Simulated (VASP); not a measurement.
Here is a VASP 6.6.1 calculation.

Contents of INCAR:

```
SYSTEM = YTl3In3BRh3
  PREC = Accurate
  ENCUT = 520
  EDIFF = 1E-7
  ISMEAR = 0
  SIGMA = 0.1
  LREAL = .FALSE.
  LASPH = .TRUE.
  NELM = 100
  ALGO = Fast
  ISIF = 2
  LWAVE = .FALSE.
  LCHARG = .FALSE.
  NBANDS = 80
```

File KPOINTS:

```
regular mesh
0
G
  4 4 1
  0 0 0
```

The input POSCAR:

```
YTl3In3BRh3
1.0
   -3.9472990000     -0.0025260000      0.1040660000
    0.0025260000      3.9050860000      0.0016880000
    0.4125300000     -0.0066900000    -15.4512600000
Y Rh B Tl In
1 3 1 3 3
Direct
    0.7341914335      0.7073046013      0.9238757419
    0.2743860773      0.1833484077      0.9314201401
    0.2346296959      0.6715451677      0.7751805705
    0.7561518613      0.1876257716      0.7871052854
    0.2805978545      0.1714805994      0.7945736565
    0.9261877409      0.4916721130      0.5332338978
    0.9091271525      0.4778076705      0.3127936340
    0.9851116230      0.5068560914      0.0994371462
    0.4327836520      0.0148913936      0.6376623784
    0.4445673276      0.0129570904      0.4178737019
    0.4295362591      0.9749115408      0.1970703212
```

Potentials or basis: VASP PAW LDA potentials, release 64 (Y_sv, Rh_pv, B, Tl_d, In_d).

Command:

```sh
$ cat potpaw_LDA.64/Y_sv/POTCAR potpaw_LDA.64/Rh_pv/POTCAR potpaw_LDA.64/B/POTCAR potpaw_LDA.64/Tl_d/POTCAR potpaw_LDA.64/In_d/POTCAR > POTCAR
$ mpirun -np 1 vasp_std > vasp.out
```

Question: What does it give for the band gap on the k mesh?

Answer: None (metal or under the smearing width).

Question: What does it give for the pressure?

Answer: 1.0 GPa.

Stress tensor (GPa, compression positive):
```
 2.67 -0.07  1.19
-0.07  2.78  0.69
 1.19  0.69 -2.31
```

Caveat: the k mesh is coarse (spacing up to 0.40 Å⁻¹), so the values aren't converged. Spin-orbit coupling is left out, which matters for the levels of Tl.

The LDA single point behind this (11 atoms in its input) needed 17 min of wall time on one MPI rank of Intel Xeon Platinum 8259CL (Skylake/Cascade Lake). The host was shared, so the time is rough.
